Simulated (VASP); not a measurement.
OSZICAR of a VASP run on CsI (CsCl type):

### OSZICAR
```
       N       E                     dE             d eps       ncg     rms          rms(c)
DAV:   1     0.376888219203E+02    0.37689E+02   -0.61634E+03   240   0.106E+03
DAV:   2    -0.495049576942E+02   -0.87194E+02   -0.82130E+02   348   0.167E+02
DAV:   3    -0.562180715416E+02   -0.67131E+01   -0.66983E+01   296   0.518E+01
DAV:   4    -0.562999248269E+02   -0.81853E-01   -0.81825E-01   280   0.724E+00
DAV:   5    -0.563009322326E+02   -0.10074E-02   -0.10073E-02   304   0.855E-01    0.210E+00
DAV:   6    -0.537213568366E+02    0.25796E+01   -0.43524E-01   260   0.567E+00    0.203E+00
DAV:   7    -0.526184926614E+02    0.11029E+01   -0.43406E-01   248   0.496E+00    0.713E-01
DAV:   8    -0.530816058111E+02   -0.46311E+00   -0.28454E-01   240   0.579E+00    0.388E-01
DAV:   9    -0.529780459278E+02    0.10356E+00   -0.20905E-01   240   0.454E+00    0.270E-01
DAV:  10    -0.530106855131E+02   -0.32640E-01   -0.19829E-01   240   0.471E+00    0.328E-01
DAV:  11    -0.530658756270E+02   -0.55190E-01   -0.19941E-02   248   0.167E+00    0.153E-01
DAV:  12    -0.531171744403E+02   -0.51299E-01   -0.52463E-02   240   0.302E+00    0.126E-01
DAV:  13    -0.531169627323E+02    0.21171E-03   -0.67308E-04   292   0.261E-01    0.786E-02
DAV:  14    -0.531201748679E+02   -0.32121E-02   -0.68089E-03   240   0.928E-01    0.331E-02
DAV:  15    -0.531207558965E+02   -0.58103E-03   -0.23904E-04   272   0.187E-01    0.110E-02
DAV:  16    -0.531212259092E+02   -0.47001E-03   -0.19035E-04   252   0.184E-01    0.741E-03
DAV:  17    -0.531212879382E+02   -0.62029E-04   -0.41209E-05   276   0.806E-02    0.535E-03
DAV:  18    -0.531213003323E+02   -0.12394E-04   -0.58300E-06   268   0.326E-02    0.317E-03
DAV:  19    -0.531213003551E+02   -0.22809E-07   -0.98275E-07   200   0.111E-02
   1 F= -.53121300E+02 E0= -.53121300E+02  d E =-.531213E+02
       N       E                     dE             d eps       ncg     rms          rms(c)
DAV:   1    -0.531402941767E+02   -0.18994E-01   -0.40523E-01   244   0.377E+00    0.665E-01
DAV:   2    -0.531280271369E+02    0.12267E-01   -0.18048E-02   240   0.953E-01    0.313E-01
DAV:   3    -0.531236763114E+02    0.43508E-02   -0.15010E-02   240   0.787E-01    0.175E-01
DAV:   4    -0.531238197330E+02   -0.14342E-03   -0.21417E-04   268   0.125E-01    0.195E-01
DAV:   5    -0.531239702987E+02   -0.15057E-03   -0.11923E-04   240   0.117E-01    0.219E-01
DAV:   6    -0.531235793924E+02    0.39091E-03   -0.73113E-04   240   0.295E-01    0.599E-01
DAV:   7    -0.531239338248E+02   -0.35443E-03   -0.17593E-03   240   0.359E-01    0.614E-01
DAV:   8    -0.531239264842E+02    0.73406E-05   -0.35773E-04   240   0.244E-01    0.304E-01
DAV:   9    -0.531239641089E+02   -0.37625E-04   -0.68654E-05   280   0.101E-01    0.120E-01
DAV:  10    -0.531239779056E+02   -0.13797E-04   -0.15904E-05   304   0.316E-02    0.442E-02
DAV:  11    -0.531239783781E+02   -0.47251E-06   -0.48003E-06   240   0.242E-02
   2 F= -.53123978E+02 E0= -.53123978E+02  d E =-.267802E-02
       N       E                     dE             d eps       ncg     rms          rms(c)
DAV:   1    -0.531301376530E+02   -0.61597E-02   -0.13865E-01   244   0.221E+00    0.394E-01
DAV:   2    -0.531259299953E+02    0.42077E-02   -0.61502E-03   240   0.555E-01    0.185E-01
DAV:   3    -0.531244492371E+02    0.14808E-02   -0.51235E-03   240   0.457E-01    0.103E-01
DAV:   4    -0.531244938493E+02   -0.44612E-04   -0.73132E-05   276   0.726E-02    0.115E-01
DAV:   5    -0.531245390531E+02   -0.45204E-04   -0.38881E-05   240   0.670E-02    0.129E-01
DAV:   6    -0.531244162511E+02    0.12280E-03   -0.25018E-04   240   0.171E-01    0.348E-01
DAV:   7    -0.531245194314E+02   -0.10318E-03   -0.58276E-04   240   0.206E-01    0.342E-01
DAV:   8    -0.531245082587E+02    0.11173E-04   -0.11801E-04   240   0.139E-01    0.170E-01
DAV:   9    -0.531245231330E+02   -0.14874E-04   -0.20323E-05   280   0.552E-02    0.696E-02
DAV:  10    -0.531245274991E+02   -0.43660E-05   -0.56771E-06   292   0.188E-02    0.226E-02
DAV:  11    -0.531245278439E+02   -0.34482E-06   -0.14549E-06   160   0.139E-02
   3 F= -.53124528E+02 E0= -.53124528E+02  d E =-.322749E-02
```

**Question.** Which electronic solver shows in the log?

**Answer.** It is blocked Davidson (ALGO = Normal, or the opening steps of other solvers). The INCAR had ALGO = Normal.

**Question.** Can the final energy be trusted as converged?

**Answer.** The run converged. It stopped with EDIFF = 1E-6, NELM = 100, NSW = 60 and EDIFFG = -0.01 after 3 ionic steps (r2SCAN meta-GGA, plane waves, VASP's PBE PAW potentials (set 64)). Energy and stress use the plane-wave basis of the starting cell.

The compound is CsI in the CsCl type structure. This run relaxes it. Symmetry was kept, so distortions that lower it aren't found.
